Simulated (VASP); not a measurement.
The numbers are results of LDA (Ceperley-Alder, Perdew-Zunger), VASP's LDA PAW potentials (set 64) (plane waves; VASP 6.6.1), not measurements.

Input for VASP

File POSCAR:
```
HfTc
1
    3.1962692880    -0.0000000000     0.0000000000
    0.0000000000     3.1962692880     0.0000000000
   -0.0000000000    -0.0000000000     3.1962692880
Hf Tc
1 1
Direct
  0.0000000000   0.0000000000   1.0000000000
  0.5000000000   0.5000000000   0.5000000000
```

File KPOINTS:
```
Automatic mesh
0
Gamma
10 10 10
0 0 0
```

INCAR:
```
SYSTEM = HfTc
PREC = Accurate
ENCUT = 400
EDIFF = 1E-6
NELM = 100
ALGO = Normal
LREAL = .FALSE.
LASPH = .TRUE.
ISMEAR = 1
SIGMA = 0.1
LMAXMIX = 6
LWAVE = .FALSE.
LCHARG = .FALSE.
IBRION = 2
ISIF = 3
NSW = 60
EDIFFG = -0.01
```

POTCAR, in this order: Hf_pv Tc_pv (LDA.64 set). Program: vasp_std.

The run wrote:

OUTCAR:
```
 ion  position               nearest neighbor table
   1  0.000  0.000  0.000-   2 2.77   2 2.77   2 2.77   2 2.77   2 2.77   2 2.77   2 2.77   2 2.77
  LATTYP: Found a simple cubic cell.
 ALAT       =     3.1962692880
 Subroutine PRICEL returns:
 Original cell was already a primitive cell.
 Subroutine GETGRP returns: Found 48 space group operations
The static configuration has the point symmetry O_h .
The dynamic configuration has the point symmetry O_h .
 Subroutine INISYM returns: Found 48 space group operations
 Subroutine IBZKPT returns following result:
 Found     56 irreducible k-points:

 Following reciprocal coordinates:
            Coordinates               Weight
  0.000000  0.000000  0.000000      1.000000
  0.100000  0.000000  0.000000      6.000000
  0.200000  0.000000  0.000000      6.000000
  0.300000  0.000000  0.000000      6.000000
  0.400000  0.000000  0.000000      6.000000
  0.500000  0.000000  0.000000      3.000000
  0.100000  0.100000  0.000000     12.000000
  0.200000  0.100000  0.000000     24.000000
  0.300000  0.100000  0.000000     24.000000
  0.400000  0.100000  0.000000     24.000000
...
```

File OSZICAR:
```
       N       E                     dE             d eps       ncg     rms          rms(c)
DAV:   1     0.157592182538E+03    0.15759E+03   -0.11765E+04  1712   0.122E+03
DAV:   2    -0.205407780003E+02   -0.17813E+03   -0.17654E+03  2002   0.351E+02
DAV:   3    -0.242516701818E+02   -0.37109E+01   -0.35927E+01  2149   0.509E+01
DAV:   4    -0.242796981704E+02   -0.28028E-01   -0.27991E-01  1968   0.479E+00
DAV:   5    -0.242801197976E+02   -0.42163E-03   -0.42147E-03  2166   0.456E-01    0.655E+01
DAV:   6    -0.236556923639E+02    0.62443E+00   -0.28471E+00  1892   0.132E+01    0.318E+01
DAV:   7    -0.238992683594E+02   -0.24358E+00   -0.68111E+00  1967   0.128E+01    0.218E+01
DAV:   8    -0.233793242507E+02    0.51994E+00   -0.33698E+00  1934   0.110E+01    0.277E+00
DAV:   9    -0.233780366455E+02    0.12876E-02   -0.49912E-02  1750   0.198E+00    0.138E+00
DAV:  10    -0.233779722845E+02    0.64361E-04   -0.11296E-03  2134   0.211E-01    0.153E-01
DAV:  11    -0.233779741900E+02   -0.19054E-05   -0.12823E-04  1844   0.690E-02    0.691E-02
DAV:  12    -0.233779681752E+02    0.60147E-05   -0.32546E-05  1949   0.288E-02    0.137E-02
DAV:  13    -0.233779681791E+02   -0.39322E-08   -0.61171E-07  1078   0.633E-03
   1 F= -.23377968E+02 E0= -.23377629E+02  d E =-.233780E+02
       N       E                     dE             d eps       ncg     rms          rms(c)
DAV:   1    -0.233800176889E+02   -0.20495E-02   -0.43112E-02  1708   0.228E+00    0.806E-01
DAV:   2    -0.233798171362E+02    0.20055E-03   -0.36202E-02  1927   0.123E+00    0.689E-01
DAV:   3    -0.233779685904E+02    0.18485E-02   -0.12041E-02  1911   0.600E-01    0.682E-02
DAV:   4    -0.233779173376E+02    0.51253E-04   -0.47585E-04  1736   0.206E-01    0.419E-02
DAV:   5    -0.233779193863E+02   -0.20487E-05   -0.11304E-05  2109   0.236E-02    0.321E-02
DAV:   6    -0.233779229259E+02   -0.35397E-05   -0.70595E-06  1995   0.182E-02    0.582E-03
DAV:   7    -0.233779229847E+02   -0.58791E-07   -0.18149E-07   882   0.275E-03
   2 F= -.23377923E+02 E0= -.23377601E+02  d E =0.451944E-04
       N       E                     dE             d eps       ncg     rms          rms(c)
DAV:   1    -0.233789382309E+02   -0.10153E-02   -0.19714E-02  1708   0.154E+00    0.536E-01
DAV:   2    -0.233788420498E+02    0.96181E-04   -0.16495E-02  1927   0.826E-01    0.468E-01
DAV:   3    -0.233780047427E+02    0.83731E-03   -0.55030E-03  1911   0.404E-01    0.476E-02
DAV:   4    -0.233779806057E+02    0.24137E-04   -0.22545E-04  1729   0.141E-01    0.287E-02
DAV:   5    -0.233779814436E+02   -0.83788E-06   -0.52057E-06  2002   0.160E-02
   3 F= -.23377981E+02 E0= -.23377647E+02  d E =-.132645E-04
```

OUTCAR:
```
------------------------ aborting loop because EDIFF is reached ----------------------------------------
  FORCE on cell =-STRESS in cart. coord.  units (eV):
  Direction    XX          YY          ZZ          XY          YZ          ZX
  --------------------------------------------------------------------------------------
  Total        0.0182446      0.0182446      0.0182446     -0.0000000      0.0000000      0.0000000
  in kB        0.8959120      0.8959120      0.8959120     -0.0000000      0.0000000      0.0000000
  external PRESSURE =       0.8959120 kB  Pullay stress =       0.0000000 kB
  volume of cell :       32.63
      direct lattice vectors                 reciprocal lattice vectors
     3.195412341  0.000000000 -0.000000000     0.312948657  0.000000000 -0.000000000
    -0.000000000  3.195412341  0.000000000    -0.000000000  0.312948657 -0.000000000
     0.000000000  0.000000000  3.195412341     0.000000000  0.000000000  0.312948657
  FREE ENERGIE OF THE ION-ELECTRON SYSTEM (eV)
  ---------------------------------------------------
  free  energy   TOTEN  =       -23.3779814436 eV

  energy  without entropy=      -23.3769789854  energy(sigma->0) =      -23.37764729

 reached required accuracy - stopping structural energy minimisation
```
(Selected blocks of OUTCAR.)

CONTCAR:
```
HfTc
   1.00000000000000
     3.1954123409192063    0.0000000000000000   -0.0000000000000000
    -0.0000000000000000    3.1954123409192063    0.0000000000000000
     0.0000000000000000    0.0000000000000000    3.1954123409192063
  Hf              Tc
     1     1
Direct
     0.0000000000000000    0.0000000000000000    0.0000000000000000
     0.5000000000000000    0.5000000000000000    0.5000000000000000
```

**OUTCAR**
```
 val. band max:        8.4568501071   @ k =   0.5000   0.4000   0.3000

 cond. band min:       8.4712723207   @ k =   0.4000   0.4000   0.2000


 Fermi energy:         8.4702038558

 k-point     1 :       0.0000    0.0000    0.0000
  band No.  band energies     occupation
      1     -29.3353      2.00000
      2     -29.3353      2.00000
      3     -29.3353      2.00000
      4     -20.7499      2.00000
      5     -20.7499      2.00000
      6     -20.7499      2.00000
      7       1.3384      2.00000
      8       4.1494      2.00000
      9       4.1494      2.00000
     10       8.1480      2.00005
     11       8.1480      2.00005
     12       8.1480      2.00005
     13      11.9068      0.00000
     14      11.9068      0.00000
     15      15.5198      0.00000

 k-point     2 :       0.1000    0.0000    0.0000
  band No.  band energies     occupation
      1     -29.3482      2.00000
      2     -29.3321      2.00000
      3     -29.3321      2.00000
      4     -20.7984      2.00000
      5     -20.7506      2.00000
      6     -20.7506      2.00000
      7       1.5743      2.00000
      8       4.2627      2.00000
      9       4.3378      2.00000
     10       8.1191      2.00001
     11       8.1191      2.00001
     12       8.2225      2.00257
     13      11.5890      0.00000
     14      12.0108      0.00000
     15      14.5416      0.00000

 k-point     3 :       0.2000    0.0000    0.0000
  band No.  band energies     occupation
      1     -29.3822      2.00000
      2     -29.3245      2.00000
      3     -29.3245      2.00000
      4     -20.9235      2.00000
      5     -20.7526      2.00000
      6     -20.7526      2.00000
      7       2.2431      2.00000
      8       4.5962      2.00000
      9       4.8369      2.00000
     10       8.0601      2.00000
     11       8.0601      2.00000
     12       8.4326      1.58958
     13      10.7646      0.00000
     14      12.2394      0.00000
     15      13.0988      0.00000
...
```

Unless said otherwise, spin-orbit coupling is left out, though it shifts the bands of the heavy elements here.

The structure comes from a computed database's HfTc entry (Pm-3m); how it stands against other phases isn't given here. This run relaxes it. Symmetry was kept, so distortions that lower it aren't found. The start is the result of an earlier pass. The electron count is odd and the run is not spin-polarised, which forces a metal.
